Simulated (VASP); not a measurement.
Energy against volume of TaC (rock salt). Calculation: PBE GGA, VASP's PBE PAW potentials (set 64) (plane waves; VASP 6.6.1). Run with 520 eV cut-off, 14×14×14 Γ-centred mesh, first-order Methfessel-Paxton smearing of 0.10 eV, potentials Ta_pv C.

| V (Å³/atom) | E (eV/atom) |
|---|---|
| 10.555 | -11.05254 |
| 10.892 | -11.08750 |
| 11.229 | -11.09848 |
| 11.566 | -11.08896 |

Task: Fit these four points and predict the energy of the run at 11.902 Å³/atom.

Result: A cubic in V^(−2/3), the third-order Birch-Murnaghan form, passes through the four points with V0 = 11.23 Å³/atom and B0 = 324 GPa, and gives -11.0620 eV/atom there. The run gave -11.0619 eV/atom, +0.1 meV/atom from the fit; all five points give B0 = 324 GPa.

The compound is TaC in the rock salt structure. It was relaxed first.
